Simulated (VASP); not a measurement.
## CeB6 (space group Pm-3m): computed properties

Method: LDA (Ceperley-Alder, Perdew-Zunger), VASP's LDA PAW potentials (set 64) (plane waves; VASP).

| Property | Result |
|---|---|
| space group | Pm-3m (221) |
| cell | a = b = c = 4.059 Å, α = β = γ = 90.00° |
| volume per atom | 9.55 Å³/atom |
| band gap (over mesh and band path) | none (metal, semimetal or under 0.01 eV) |
| cell moment | -0.51 μB |
| density | 5.09 g/cm³ |

```
CELL_PARAMETERS angstrom
      4.05912     0.00000     0.00000
      0.00000     4.05912     0.00000
      0.00000     0.00000     4.05912
ATOMIC_POSITIONS crystal
  Ce 0.50000 0.50000 0.50000
  B  0.00000 0.00000 0.69856
  B  0.00000 0.00000 0.30144
  B  0.69856 0.00000 0.00000
  B  0.30144 0.00000 0.00000
  B  0.00000 0.69856 0.00000
  B  0.00000 0.30144 0.00000
```

The run has a spin-polarised start. With one Ce atom per cell, it allows only ferromagnetic order, whereas real CeB6 orders antiferromagnetically at low temperature. The moment's sign is arbitrary. Plain LDA, with no Hubbard U, describes the localised Ce 4f electron poorly, so the moment and the cell are to be read with care.

The structure comes from a computed database's CeB6 entry (Pm-3m); how it stands against other phases isn't given here. It was relaxed first. Symmetry was kept, so distortions that lower it aren't found.
